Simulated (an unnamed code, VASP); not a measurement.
**RbTaS3 in two plane-wave programs**

One calculation is typed for both programs; each brings its own data sets. How far apart do they land? The cell is generated by rule, not measured, and may not be a known phase. The cell is taken from a series of runs on this material, whose earlier steps may have relaxed, scaled, displaced or heated it; both programs get it as it stands.

Main program and level: unnamed code; plane waves, with VASP 6.6.1 beside it; LDA.

The structure was built from a prototype and need not be the compound's stable phase.

**1. The starting structure**

It takes space group Pm-3m (No. 221, cubic). Conventional cell: a = 4.980 Å, b = 4.980 Å, c = 4.980 Å, α = 90.00°, β = 90.00°, γ = 90.00°. Rb has 12 S at 3.52 Å nearest. Ta has 6 S at 2.49 Å nearest. S has 2 Ta at 2.49 Å and 4 Rb at 3.52 Å nearest. Farther neighbours and most contacts between anions are not listed.

As a file:

```
Rb Ta S
1.0
     4.97970    0.00000    0.00000
     0.00000    4.97970    0.00000
     0.00000    0.00000    4.97970
Rb Ta S
1 1 3
Direct
  0.00000 0.00000 0.00000
  0.50000 0.50000 0.50000
  0.50000 0.50000 0.00000
  0.50000 0.00000 0.50000
  0.00000 0.50000 0.50000
```

**2. VASP: relaxation of cell and atoms, LDA**

The relaxed volume is the usual yardstick between codes: in a stiff, nearly cubic crystal its relative difference is about their pressure difference at one cell divided by the bulk modulus.

Lines of VASP's logs that name or quote its potential files are left out.

The input, INCAR:

```
SYSTEM = RbTaS3
  PREC = Accurate
  ENCUT = 600
  EDIFF = 1E-7
  ISMEAR = -1
  SIGMA = 0.02
  LREAL = .FALSE.
  LASPH = .TRUE.
  NELM = 80
  ALGO = Normal
  ISIF = 3
  LWAVE = .FALSE.
  LCHARG = .FALSE.
  GGA = CA
  IBRION = 2
  NSW = 100
  EDIFFG = -0.01
```

The input, POSCAR:

```
RbTaS3
1.0
    4.9797000000      0.0000000000      0.0000000000
    0.0000000000      4.9797000000      0.0000000000
    0.0000000000      0.0000000000      4.9797000000
Rb Ta S
1 1 3
Direct
    0.0000000000      0.0000000000      0.0000000000
    0.5000000000      0.5000000000      0.5000000000
    0.5000000000      0.5000000000      0.0000000000
    0.5000000000      0.0000000000      0.5000000000
    0.0000000000      0.5000000000      0.5000000000
```

The input, KPOINTS:

```
Automatic mesh
0
G
  4 4 4
  0 0 0
```

Potentials, in the order of the species: Rb_sv, Ta_pv and S (LDA family, release 64).

On the command line:

```bash
mpirun -np 1 vasp_std > vasp.out
```

Numbers of over 12 decimals in the logs are rounded to 6 here.

Output:

```text
[banner, memory and clock lines left out]
POSCAR found type information on POSCAR RbTaS
 POSCAR found :  3 types and       5 ions
 LDA part: xc-table for (Slater(with rela. corr.)+CA(PZ))
 , standard interpolation
 POSCAR, INCAR and KPOINTS ok, starting setup
 FFT: planning ... GRIDC
 FFT: planning ... GRID_SOFT
 FFT: planning ... GRID
 WAVECAR not read
 entering main loop
N       E                     dE             d eps       ncg     rms          rms(c)
DAV:   1     0.276018086882E+03    0.27602E+03   -0.20189E+04   460   0.169E+03
DAV:   2    -0.175917961199E+02   -0.29361E+03   -0.28899E+03   598   0.323E+02
DAV:   3    -0.361279413561E+02   -0.18536E+02   -0.18412E+02   588   0.780E+01
DAV:   4    -0.366388082859E+02   -0.51087E+00   -0.51064E+00   726   0.127E+01
DAV:   5    -0.366474764366E+02   -0.86682E-02   -0.86671E-02   634   0.138E+00    0.163E+01
DAV:   6    -0.331941070500E+02    0.34534E+01   -0.15728E+01   554   0.190E+01    0.846E+00
DAV:   7    -0.329459405587E+02    0.24817E+00   -0.15781E+00   525   0.654E+00    0.532E+00
DAV:   8    -0.328933201009E+02    0.52620E-01   -0.20930E-01   604   0.297E+00    0.966E-01
DAV:   9    -0.328910018582E+02    0.23182E-02   -0.10449E-02   613   0.678E-01    0.345E-01
DAV:  10    -0.328903550352E+02    0.64682E-03   -0.29089E-03   588   0.320E-01    0.700E-02
DAV:  11    -0.328903506628E+02    0.43724E-05   -0.22485E-04   660   0.853E-02    0.243E-02
DAV:  12    -0.328903438527E+02    0.68101E-05   -0.28720E-05   580   0.332E-02    0.985E-03
DAV:  13    -0.328903434451E+02    0.40763E-06   -0.30529E-06   668   0.110E-02    0.232E-03
DAV:  14    -0.328903434583E+02   -0.13253E-07   -0.25755E-07   478   0.333E-03
   1 F= -.32890343E+02 E0= -.32890323E+02  d E =-.328903E+02
[...]
2 F= -.33074161E+02 E0= -.33074160E+02  d E =-.183817E+00
[...]
3 F= -.33331698E+02 E0= -.33331698E+02  d E =-.441355E+00
[...]
4 F= -.33331687E+02 E0= -.33331687E+02  d E =-.441344E+00
[...]
5 F= -.33331713E+02 E0= -.33331713E+02  d E =-.258997E-04
       N       E                     dE             d eps       ncg     rms          rms(c)
DAV:   1    -0.333318919659E+02   -0.17864E-03   -0.41811E-03   502   0.493E-01    0.100E-01
DAV:   2    -0.333317745469E+02    0.11742E-03   -0.22927E-04   474   0.107E-01    0.386E-02
DAV:   3    -0.333317426273E+02    0.31920E-04   -0.10085E-04   538   0.572E-02    0.130E-02
DAV:   4    -0.333317426315E+02   -0.41427E-08   -0.32391E-06   635   0.106E-02    0.103E-02
DAV:   5    -0.333317426815E+02   -0.49983E-07   -0.40847E-07   577   0.395E-03
   6 F= -.33331743E+02 E0= -.33331743E+02  d E =-.552556E-04
[... lines that VASP prints between these steps are left out, but for these:]
 ZBRENT: interpolating
 ZBRENT: accuracy reached
 reached required accuracy - stopping structural energy minimisation
```

From OUTCAR (step 2):

```text
 ion  position               nearest neighbor table
   1  0.000  0.000  0.000-   3 3.52   4 3.52   5 3.52   4 3.52   5 3.52   3 3.52   5 3.52   5 3.52
                             3 3.52   4 3.52   4 3.52   3 3.52   2 4.31   2 4.31   2 4.31   2 4.31
   2  0.500  0.500  0.500-   3 2.49   4 2.49   5 2.49   3 2.49   4 2.49   5 2.49   1 4.31   1 4.31
                             1 4.31   1 4.31   1 4.31   1 4.31   1 4.31   1 4.31
   3  0.500  0.500  0.000-   2 2.49   2 2.49   1 3.52   1 3.52   1 3.52   1 3.52
   4  0.500  0.000  0.500-   2 2.49   2 2.49   1 3.52   1 3.52   1 3.52   1 3.52
   5  0.000  0.500  0.500-   2 2.49   2 2.49   1 3.52   1 3.52   1 3.52   1 3.52

----------------------------------------------------------------------------------------

  volume of cell :     123.4837

  direct lattice vectors                    reciprocal lattice vectors
     4.979700000  0.000000000  0.000000000     0.200815310  0.000000000  0.000000000
     0.000000000  4.979700000  0.000000000     0.000000000  0.200815310  0.000000000
     0.000000000  0.000000000  4.979700000     0.000000000  0.000000000  0.200815310

 Following reciprocal coordinates:
            Coordinates               Weight
  0.000000  0.000000  0.000000      1.000000
  0.250000  0.000000  0.000000      6.000000
  0.500000  0.000000  0.000000      3.000000
  0.250000  0.250000  0.000000     12.000000
  0.500000  0.250000  0.000000     12.000000
  0.500000  0.500000  0.000000      3.000000
  0.250000  0.250000  0.250000      8.000000
  0.500000  0.250000  0.250000     12.000000
  0.500000  0.500000  0.250000      6.000000
  0.500000  0.500000  0.500000      1.000000
   k-points           NKPTS =     10   k-points in BZ     NKDIM =     10   number of bands    NBANDS=     23
[...]
5      -9.9464      2.00000
      6      -8.6104      2.00000
      7      -8.5915      2.00000
      8      -6.3793      2.00000
      9      -6.3793      2.00000
     10      -6.2482      2.00000
     11      -1.0824      2.00000
     12      -0.1094      2.00000
     13      -0.1094      2.00000
     14       1.0768      2.00000
     15       1.0768      2.00000
     16       1.6355      2.00000
     17       1.7899      2.00000
     18       2.6696      2.00000
     19       2.6696      2.00000
     20       2.9405      2.00000
     21       4.7279      0.00000
     22       4.7279      0.00000
     23       5.6480      0.00000

 k-point     3 :       0.5000    0.0000    0.0000
  band No.  band energies     occupation
      1     -31.5494      2.00000
      2     -31.5390      2.00000
      3     -31.5390      2.00000
      4     -22.0927      2.00000
      5      -9.8322      2.00000
      6      -8.5936      2.00000
      7      -8.4636      2.00000
      8      -6.3602      2.00000
      9      -6.3602      2.00000
     10      -6.1221      2.00000
     11      -1.9626      2.00000
     12       0.0426      2.00000
     13       0.0426      2.00000
     14       0.4102      2.00000
     15       0.4102      2.00000
     16       0.9128      2.00000
     17       1.4946      2.00000
     18       2.5898      2.00000
     19       2.5898      2.00000
     20       2.9892      2.00000
     21       5.6920      0.00000
     22       5.9913      0.00000
     23       5.9913      0.00000

 k-point     4 :       0.2500    0.2500    0.0000
  band No.  band energies     occupation
      1     -31.5442      2.00000
      2     -31.5441      2.00000
      3     -31.5390      2.00000
      4     -22.0930      2.00000
      5      -9.7393      2.00000
      6      -8.6146      2.00000
      7      -8.5627      2.00000
      8      -6.3590      2.00000
      9      -6.3008      2.00000
     10      -6.2433      2.00000
     11      -1.3710      2.00000
     12      -0.7137      2.00000
     13      -0.0952      2.00000
     14      -0.0699      2.00000
     15       0.7768      2.00000
     16       1.6250      2.00000
     17       1.6264      2.00000
     18       1.9096      2.00000
     19       2.6291      2.00000
     20       4.6766      0.00000
     21       4.7683      0.00000
     22       4.9819      0.00000
     23       6.1010      0.00000

 k-point     5 :       0.5000    0.2500    0.0000
  band No.  band energies     occupation
      1     -31.5492      2.00000
      2     -31.5440      2.00000
      3     -31.5389      2.00000
      4     -22.0903      2.00000
      5      -9.5474      2.00000
      6      -8.5607      2.00000
      7      -8.5301      2.00000
      8      -6.3383      2.00000
      9      -6.2786      2.00000
     10      -6.1828      2.00000
     11      -2.1037      2.00000
     12      -0.8244      2.00000
     13      -0.7867      2.00000
     14       0.0895      2.00000
     15       0.2908      2.00000
     16       1.3877      2.00000
     17       1.4145      2.00000
     18       1.8186      2.00000
     19       2.7195      2.00000
     20       4.7205      0.00000
     21       5.9543      0.00000
     22       5.9656      0.00000
     23       6.1603      0.00000

------------------------ aborting loop because EDIFF is reached ----------------------------------------

  FORCE on cell =-STRESS in cart. coord.  units (eV):
  Direction    XX          YY          ZZ          XY          YZ          ZX
  --------------------------------------------------------------------------------------
  augment   -29.68144   -29.68144   -29.68144    -0.00000    -0.00000     0.00000
  -------------------------------------------------------------------------------------
  Total       -0.0076624     -0.0076624     -0.0076624     -0.0000000      0.0000000     -0.0000000
  in kB       -0.1122623     -0.1122623     -0.1122623     -0.0000000      0.0000000     -0.0000000
  external PRESSURE =      -0.1122623 kB  Pullay stress =       0.0000000 kB

 VOLUME and BASIS-vectors are now :
 -----------------------------------------------------------------------------
  energy-cutoff  :      600.00
  volume of cell :      109.36
      direct lattice vectors                 reciprocal lattice vectors
     4.782040641  0.000000000  0.000000000     0.209115747 -0.000000000  0.000000000
     0.000000000  4.782040641  0.000000000    -0.000000000  0.209115747 -0.000000000
    -0.000000000  0.000000000  4.782040641    -0.000000000 -0.000000000  0.209115747

 POSITION                                       TOTAL-FORCE (eV/Angst)
 -----------------------------------------------------------------------------------
      0.00000      0.00000      0.00000         0.000000     -0.000000      0.000000
      2.39102      2.39102      2.39102        -0.000000     -0.000000      0.000000
      2.39102      2.39102      0.00000         0.000000      0.000000      0.000000
      2.39102      0.00000      2.39102         0.000000      0.000000      0.000000
      0.00000      2.39102      2.39102        -0.000000      0.000000      0.000000
 -----------------------------------------------------------------------------------
    total drift:                                0.000000     -0.000000     -0.000000

  FREE ENERGIE OF THE ION-ELECTRON SYSTEM (eV)
  ---------------------------------------------------
  free  energy   TOTEN  =       -33.3317426815 eV

  energy  without entropy=      -33.3317423299  energy(sigma->0) =      -33.33174251

 reached required accuracy - stopping structural energy minimisation

[... 5 further parts left out ...]
```

(Part 1 of 2 ends here.)

[Lines on the potential files, build, host, timing and source positions are cut from VASP's logs without a mark.]

[Logs are printed without paths, hosts, clocks, repeated set-up lines and the standing remarks that a program may print on its own settings, such as how far it seeks lower states.]

[Hosts, paths, dates, database ids (printed as entryN), source tags and the programs' standing remarks are cut or masked in the printed files.]

[VASP runs that did not converge can be left out without a line of their own.]
